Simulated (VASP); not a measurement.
Crystal: Cr.

```
CELL_PARAMETERS angstrom
-1.40000 1.40000 1.40000
1.40000 -1.40000 1.40000
1.40000 1.40000 -1.40000
ATOMIC_POSITIONS crystal
Cr 0.00000 0.00000 0.00000
```

The cell was built by a generator and needn't be a form met in nature.

```yaml
Program: VASP 6.6.1
Task: relaxation of cell and atoms
Functional: r2SCAN
Dispersion: rVV10
Potentials_or_basis: VASP PAW PBE potentials, release 64 (Cr_pv)
Cutoff: 600 eV
k_mesh: 20 × 20 × 20
Occupations: methfessel-paxton, width 0.1 eV
Spin: no spin polarisation
```

At the start: pressure 7.9 GPa; volume 10.98 Å³/atom.

Task: How do energy, volume and symmetry change on relaxing?

Result: Over 4 steps the energy falls by 7.1 meV/atom and the volume is 11.27 Å³/atom (+2.7 %); space group Im-3m (No. 229, to 0.05 Å).

The path:
| step | energy change (eV) | largest force (eV/Å) | pressure (GPa) | volume (Å³) |
| --- | --- | --- | --- | --- |
| 1 | 0.0000 | 0.0000 | 7.90 | 10.98 |
| 2 | 0.0176 | 0.0000 | -12.87 | 11.86 |
| 3 | -0.0071 | 0.0000 | -0.11 | 11.27 |
| 4 | -0.0071 | 0.0000 | 0.04 | 11.27 |

Final structure:
```cif
data_structure
_symmetry_space_group_name_H-M 'P 1'
_symmetry_Int_Tables_number 1
_cell_length_a 2.4462
_cell_length_b 2.4462
_cell_length_c 2.4462
_cell_angle_alpha 109.471
_cell_angle_beta 109.471
_cell_angle_gamma 109.471
_cell_volume 11.27
loop_
_atom_site_label
_atom_site_type_symbol
_atom_site_fract_x
_atom_site_fract_y
_atom_site_fract_z
_atom_site_occupancy
Cr1 Cr 0.00000 0.00000 0.00000 1
```

Caveat: the PAW data sets were made with another functional, which shifts forces and pressure a little; the run has no spin polarisation.

Timing: the VASP run behind this took 5 min on one MPI rank of AMD EPYC 9R45 (Zen 5). Command: `mpirun -np 1 vasp_std > vasp.out`. The host was shared with other jobs.
